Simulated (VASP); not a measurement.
# LaGa2 (P6/mmm) in VASP: vibrations by perturbation theory with PBEsol

Aim: the vibrations by perturbation theory of LaGa2 with PBEsol.

Everything below comes from runs of VASP 6.6.1. Logs are shortened: lines on timing, memory, paths and dates and some standing lists are left out, and cuts for length are marked.

**1. The cell of the first run**

It takes space group P6/mmm (No. 191, hexagonal). The conventional cell has a = 4.273 Å, b = 4.273 Å, c = 4.381 Å, α = 90.00°, β = 90.00°, γ = 120.00°. Within 4.4 Å of La (site symmetry 6/mmm) lie 12 Ga at 3.30 Å and 8 La at 4.27 to 4.38 Å. Ga (site symmetry -6m2) has 3 Ga at 2.47 Å and 6 La at 3.30 Å within 3.3 Å.

**2. Vibrations by perturbation theory, PBEsol**

INCAR

```
SYSTEM = LaGa2
  PREC = Accurate
  ENCUT = 520
  EDIFF = 1E-8
  ISMEAR = 0
  SIGMA = 0.15
  LREAL = .FALSE.
  LASPH = .TRUE.
  NELM = 100
  ALGO = Normal
  ISIF = 2
  LWAVE = .FALSE.
  LCHARG = .FALSE.
  GGA = PS
  IBRION = 8
  NSW = 1
```

KPOINTS

```
Automatic mesh
0
G
  10 10 8
  0 0 0
```

POSCAR

```
LaGa2
1.0
    4.2725896428      0.0000000000      0.0000000000
   -2.1362948214      3.7001711706      0.0000000000
    0.0000000000      0.0000000000      4.3812236582
La Ga
1 2
Direct
    0.0000000000      0.0000000000      0.0000000000
    0.3333333333      0.6666666667      0.5000000000
    0.6666666667      0.3333333333      0.5000000000
```

Potentials or basis: VASP PAW PBE potentials, release 64 (La, Ga_d).

Launch:

```console
$ cat potpaw_PBE.64/La/POTCAR potpaw_PBE.64/Ga_d/POTCAR > POTCAR
$ mpirun -np 1 vasp_std > vasp.out
```

OUTCAR:

```text
SYSTEM = LaGa2
   PREC = Accurate
   ENCUT = 520
   EDIFF = 1E-8
   ISMEAR = 0
   LREAL = .FALSE.
   LASPH = .TRUE.
   NELM = 100
   ISIF = 2
   GGA = PS
   IBRION = 8
   NSW = 1

 ion  position               nearest neighbor table
   1  0.000  0.000  0.000-   2 3.30   3 3.30   2 3.30   3 3.30   2 3.30   2 3.30   3 3.30   3 3.30
                             3 3.30   3 3.30   2 3.30   2 3.30
   2  0.333  0.667  0.500-   3 2.47   3 2.47   3 2.47   1 3.30   1 3.30   1 3.30   1 3.30   1 3.30
                             1 3.30
   3  0.667  0.333  0.500-   2 2.47   2 2.47   2 2.47   1 3.30   1 3.30   1 3.30   1 3.30   1 3.30
                             1 3.30

  LATTYP: Found a hexagonal cell.
 ALAT       =     4.2725896428
 C/A-ratio  =     1.0254258013

  Lattice vectors:

 A1 = (   4.2725896428,   0.0000000000,   0.0000000000)
 A2 = (  -2.1362948214,   3.7001711706,   0.0000000000)
 A3 = (   0.0000000000,   0.0000000000,   4.3812236582)

Analysis of symmetry for initial positions (statically):
=====================================================================
 Subroutine PRICEL returns:
 Original cell was already a primitive cell.

 Routine SETGRP: Setting up the symmetry group for a
 hexagonal supercell.

 Subroutine GETGRP returns: Found 24 space group operations
 (whereof 24 operations were pure point group operations)
 out of a pool of 24 trial point group operations.

The static configuration has the point symmetry D_6h.

Analysis of symmetry for dynamics (positions and initial velocities):
=====================================================================
 Subroutine PRICEL returns:
 Original cell was already a primitive cell.

 Routine SETGRP: Setting up the symmetry group for a
 hexagonal supercell.

 Subroutine GETGRP returns: Found 24 space group operations
 (whereof 24 operations were pure point group operations)
 out of a pool of 24 trial point group operations.

The dynamic configuration has the point symmetry D_6h.
[... 781 lines left out ...]
 -----------------------------------------------------------------------------------
      0.00000      0.00000      0.00000         0.000000     -0.000000      0.000000
     -0.00000      2.46678      2.19061         0.000000     -0.000000      0.000000
      2.13629      1.23339      2.19061        -0.000000      0.000000     -0.000000
 -----------------------------------------------------------------------------------
    total drift:                                0.000000      0.000000      0.000000

  FREE ENERGIE OF THE ION-ELECTRON SYSTEM (eV)
  ---------------------------------------------------
  free  energy   TOTEN  =       -14.2260537190 eV

  energy  without entropy=      -14.2084419490  energy(sigma->0) =      -14.21724783

[... ionic steps 2 to 3 ...]

--------------------------------------- Ionic step        4  -------------------------------------------

------------------------ aborting loop because EDIFF is reached ----------------------------------------
[... 11 lines left out ...]
[... ionic steps 8 to 8 ...]

--------------------------------------- Ionic step        9  -------------------------------------------

 Free energy of the ion-electron system (eV)
  ---------------------------------------------------
  ---------------------------------------------------
  free energy    TOTEN  =        -0.16783127 eV

  energy without entropy =       -0.16783127

------------------------ aborting loop because EDIFF is reached ----------------------------------------

 INTERNAL STRAIN TENSOR  FOR ION    2  DIRECTION 3   (eV/Angst):
 -----------------------------------------------------------------------------
    -0.00518  0.00000  0.00000
    -0.00000 -0.00518 -0.00000
     0.00000 -0.00000  0.01637

 INTERNAL STRAIN TENSOR FOR ION    3 for displacements in x,y,z  (eV/Angst):
          X           Y           Z          XY          YZ          ZX
  --------------------------------------------------------------------------------
  x     0.00000     0.00000     0.00000     4.02159     0.00000     0.00000
  y     4.02159    -4.02159     0.00000    -0.00000     0.00000     0.00000
  z     0.00000     0.00000     0.00000     0.00000     0.00000     0.00000

 SECOND DERIVATIVES (NOT SYMMETRIZED)
 ------------------------------------
               1X          1Y          1Z          2X          2Y          2Z          3X          3Y          3Z
  1X    -3.151816    0.000000    0.000000    1.575908    0.000000    0.000000    1.575908    0.000000    0.000000
  1Y     0.000000   -3.151816    0.000000    0.000000    1.575908    0.000000    0.000000    1.575908    0.000000
  1Z     0.000000    0.000000   -3.500517    0.000000    0.000000    1.750258    0.000000    0.000000    1.750258
  2X     2.094303    0.000000    0.000000   -9.086175   -0.000000    0.000000    6.991871    0.000000    0.000000
  2Y    -0.000000    2.094303    0.000000   -0.000000   -9.086175    0.000000    0.000000    6.991871    0.000000
  2Z     0.000000    0.000000    1.699317    0.000000    0.000000   -1.204439    0.000000    0.000000   -0.494878
  3X     2.094303    0.000000    0.000000    6.991871    0.000000    0.000000   -9.086175   -0.000000    0.000000
  3Y    -0.000000    2.094303    0.000000    0.000000    6.991871    0.000000   -0.000000   -9.086175    0.000000
  3Z     0.000000    0.000000    1.699317    0.000000    0.000000   -0.494878    0.000000    0.000000   -1.204439

 Eigenvectors and eigenvalues of the dynamical matrix
 ----------------------------------------------------

   1 f  =    7.507223 THz    47.169274 2PiTHz  250.414009 cm-1    31.047366 meV
             X         Y         Z           dx          dy          dz
      0.000000  0.000000  0.000000    -0.000000   -0.000000    0.000000
     -0.000000  2.466781  2.190612    -0.707107    0.000030    0.000000
      2.136295  1.233390  2.190612     0.707107   -0.000030    0.000000
[... 43 lines left out ...]
   9 f/i=    0.252964 THz     1.589418 2PiTHz    8.437960 cm-1     1.046173 meV
             X         Y         Z           dx          dy          dz
      0.000000  0.000000  0.000000    -0.754282   -0.005866    0.000000
     -0.000000  2.466781  2.190612    -0.464219   -0.003610    0.000000
      2.136295  1.233390  2.190612    -0.464219   -0.003610    0.000000

--------------------------------------------------------------------------------------------------------

 ELASTIC MODULI CONTR FROM IONIC RELAXATION (kBar)
 Direction    XX          YY          ZZ          XY          YZ          ZX
 --------------------------------------------------------------------------------
 XX         -46.5366     46.5366     -0.0000      0.0000      0.0000      0.0000
 YY          46.5366    -46.5366      0.0000     -0.0000     -0.0000      0.0000
 ZZ          -0.0000      0.0000     -0.0000      0.0000      0.0000      0.0000
 XY           0.0000     -0.0000      0.0000    -46.5366     -0.0000      0.0000
 YZ           0.0000     -0.0000      0.0000     -0.0000     -0.0000      0.0000
 ZX           0.0000      0.0000      0.0000      0.0000      0.0000      0.0000
 --------------------------------------------------------------------------------
```

OSZICAR:

```text
N       E                     dE             d eps       ncg     rms          rms(c)
DAV:   1     0.282336232419E+03    0.28234E+03   -0.16277E+04  3088   0.288E+03
DAV:   2     0.294270185995E+02   -0.25291E+03   -0.24922E+03  4184   0.471E+02
[... 132 lines left out ...]
RMM:  42    -0.167831273801E+00   -0.12455E-08   -0.17895E-07 10523   0.411E-03    0.184E-06
RMM:  43    -0.167831273844E+00   -0.43274E-10   -0.18023E-07 10477   0.411E-03    0.147E-06
RMM:  44    -0.167831273606E+00    0.23731E-09   -0.17628E-07 10499   0.411E-03    0.197E-06
RMM:  45    -0.167831273603E+00    0.33849E-11   -0.17892E-07 10473   0.411E-03    0.166E-06
RMM:  46    -0.167831273418E+00    0.18543E-09   -0.17557E-07 10501   0.411E-03    0.213E-06
RMM:  47    -0.167831273524E+00   -0.10648E-09   -0.17754E-07 10482   0.411E-03    0.185E-06
 Linear response finished
```

Wall time 32 min (1 thread of Intel Xeon 8259CL, shared host); peak memory 0.91 GiB.

What came out:

| Item | Value |
| --- | --- |
| Highest phonon frequency at Γ | 250 cm⁻¹ |

Phonon frequencies in cm⁻¹ (negative: imaginary):
| q point | frequencies |
| --- | --- |
| (0.000, 0.000, 0.000) | -8 -8 -1 53 116 120 120 250 250 |

Caveat: spin-orbit coupling is left out, which moves the levels of the heavy elements.
